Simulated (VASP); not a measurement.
Input of a VASP 6.6.1 run:

File INCAR:

```
PREC = Accurate
ENCUT = 520
EDIFF = 1E-7
ISMEAR = 0
SIGMA = 0.02
LREAL = F
LASPH = T
NELM = 100
ALGO = Normal
ISIF = 2
LWAVE = F
LCHARG = F
GGA = PS
NBANDS = 26
KPAR = 4
```

KPOINTS

```
regular mesh
0
Gamma
  8 8 8
```

The input POSCAR:

```
Ga2PN                                   
1.0
    0.0000000000     -2.4805361939     -2.4805361939
   -2.4805361939      0.0000000000     -2.4805361939
    2.5381306184      2.5381306184     -5.0186668123
  Ga              N               P             
     2     1     1
Direct
     0.5108254847514331    0.5108254847514331    0.4675235457457009
     0.9869935657855927    0.9869935657855928    0.0390193026432211
     0.8754652160898818    0.8754652160898819    0.3736043517303540
     0.3767157333730921    0.3767157333730921    0.8698527998807239
```

The input KPOINTS_OPT:

```
path GLB1,BZGX,QFP1Z,LP
20
line-mode
reciprocal
 0.0000000000  0.0000000000  0.0000000000  G
 0.0000000000 -0.5000000000  0.0000000000  L

 0.0000000000 -0.5000000000  0.0000000000  L
 0.3750000000 -0.3125000000  0.1875000000  B1

 0.3125000000 -0.3125000000  0.5000000000  B
 0.0000000000  0.0000000000  0.5000000000  Z

 0.0000000000  0.0000000000  0.5000000000  Z
 0.0000000000  0.0000000000  0.0000000000  G

 0.0000000000  0.0000000000  0.0000000000  G
 0.3437500000 -0.3437500000  0.0000000000  X

 0.3437500000 -0.3125000000  0.3437500000  Q
 0.5000000000  0.0000000000  0.5000000000  F

 0.5000000000  0.0000000000  0.5000000000  F
 0.4687500000  0.0000000000  0.6562500000  P1

 0.4687500000  0.0000000000  0.6562500000  P1
 0.0000000000  0.0000000000  0.5000000000  Z

 0.0000000000 -0.5000000000  0.0000000000  L
 0.0000000000 -0.4687500000  0.3437500000  P
```

Potentials or basis: VASP PAW PBE potentials, release 64 (Ga_d, N, P).

Run with:

```sh
$ cat potpaw_PBE.64/Ga_d/POTCAR potpaw_PBE.64/N/POTCAR potpaw_PBE.64/P/POTCAR > POTCAR
$ mpirun -np 4 vasp_std > vasp.out
```

(1) Predict the band gap along the path.

(2) Estimate the largest force.

(3) Estimate the pressure.

Answers

(1) none (metal or under the smearing width).

(2) 0.014 eV/Å.

(3) 0.1 GPa.

Caveat: the PAW data sets were made with another functional, which shifts forces and pressure a little.

Cost: the PBEsol band structure behind this (4 atoms in its input) took 2.2 min of wall time on 4 MPI ranks of Intel Xeon Platinum 8488C (Sapphire Rapids). The host was shared, so the time is rough.
